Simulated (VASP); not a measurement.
The input files of a VASP run:

KPOINTS:
```
Automatic mesh
0
Gamma
6 6 6
0 0 0
```

INCAR:
```
SYSTEM = Cu3Au
PREC = Accurate
ENCUT = 400
EDIFF = 1E-6
NELM = 40
ALGO = Normal
LREAL = .FALSE.
LASPH = .TRUE.
ISMEAR = 1
SIGMA = 0.1
GGA = PE
LMAXMIX = 6
LWAVE = .FALSE.
LCHARG = .FALSE.
ISIF = 2
```

**POSCAR**
```
Cu3Au
1
    3.7500000000     0.0000000000     0.0000000000
    0.0000000000     3.7500000000     0.0000000000
    0.0000000000     0.0000000000     3.7500000000
Cu Au
3 2
Direct
  0.0000000000   0.5000000000   0.5000000000
  0.5000000000   0.0000000000   0.5000000000
  0.5000000000   0.5000000000   0.0000000000
  0.0000000000   0.0000000000   0.0000000000
  0.0200000000   0.0200000000   0.0200000000
```

POTCAR, in this order: Cu Au (PBE.64 set). Program: vasp_std.

Output of the run:

### standard output
```
 POSCAR found type information on POSCAR CuAu
 POSCAR found :  2 types and       5 ions
 Reading from existing POTCAR
 Reading from existing POTCAR
 LDA part: xc-table for (Slater+PW92), standard interpolation

 -----------------------------------------------------------------------------
|                                                                             |
|           W    W    AA    RRRRR   N    N  II  N    N   GGGG   !!!           |
|           W    W   A  A   R    R  NN   N  II  NN   N  G    G  !!!           |
|           W    W  A    A  R    R  N N  N  II  N N  N  G       !!!           |
|           W WW W  AAAAAA  RRRRR   N  N N  II  N  N N  G  GGG   !            |
|           WW  WW  A    A  R   R   N   NN  II  N   NN  G    G                |
|           W    W  A    A  R    R  N    N  II  N    N   GGGG   !!!           |
|                                                                             |
|     The distance between some ions is very small. Please check the          |
|     nearest-neighbor list in the OUTCAR file.                               |
|     I HOPE YOU KNOW WHAT YOU ARE DOING!                                     |
|                                                                             |
 -----------------------------------------------------------------------------

 POSCAR, INCAR and KPOINTS ok, starting setup
 WAVECAR not read

 -----------------------------------------------------------------------------
|                                                                             |
|     EEEEEEE  RRRRRR   RRRRRR   OOOOOOO  RRRRRR      ###     ###     ###     |
|     E        R     R  R     R  O     O  R     R     ###     ###     ###     |
|     E        R     R  R     R  O     O  R     R     ###     ###     ###     |
|     EEEEE    RRRRRR   RRRRRR   O     O  RRRRRR       #       #       #      |
|     E        R   R    R   R    O     O  R   R                               |
|     E        R    R   R    R   O     O  R    R      ###     ###     ###     |
|     EEEEEEE  R     R  R     R  OOOOOOO  R     R     ###     ###     ###     |
|                                                                             |
|     Orbital orthonormalization failed in the inversion of matrix            |
|     LAPACK: Routine ZPOTRF failed! kpoint: 2 spin: 1                        |
|                                                                             |
|     Possible solutions for this issue are:                                  |
|     - Please check whether the atoms are too close to each other.           |
|     - Decreasing POTIM might help during relaxations or MDs.                |
|     - Deleting CHGCAR or WAVECAR if incompatible with the structure.        |
|     - Try calculating without symmetrizing (ISYM = 0 or ISYM = -1).         |
|                                                                             |
|       ---->  I REFUSE TO CONTINUE WITH THIS SICK JOB ... BYE!!! <----       |
|                                                                             |
 -----------------------------------------------------------------------------
```

**Question.** Read the log: what went wrong, and how is it fixed?

**Answer.** The cause: one atom is typed twice, on or next to the same site. VASP stops with an error: Orbital orthonormalization failed in the inversion of matrix LAPACK: Routine ZPOTRF failed! kpoint: 2 spin: 1 Possible solutions for this issue are: - Please check whether the atoms are too close to each other. - Decreasing POTIM might help during relaxations or MDs. - Deleting CHGCAR or WAVECAR if incompatible with the structure. - Try calculating without symmetrizing (ISYM = 0 or ISYM = -1). ----> I REFUSE TO CONTINUE WITH THIS SICK JOB ... BYE!!! <---- To mend it, correct POSCAR.
**POSCAR**
```
Cu3Au
1
    3.7500000000     0.0000000000     0.0000000000
    0.0000000000     3.7500000000     0.0000000000
    0.0000000000     0.0000000000     3.7500000000
Cu Au
3 1
Direct
  0.0000000000   0.5000000000   0.5000000000
  0.5000000000   0.0000000000   0.5000000000
  0.5000000000   0.5000000000   0.0000000000
  0.0000000000   0.0000000000   0.0000000000
```
The mended run (PBE GGA, plane waves, VASP's PBE PAW potentials (set 64)) converges, and its OSZICAR ends with
```
   1 F= -.14565260E+02 E0= -.14565767E+02  d E =0.152162E-02
```

The electron count is odd and the run is not spin-polarised, which forces a metal.
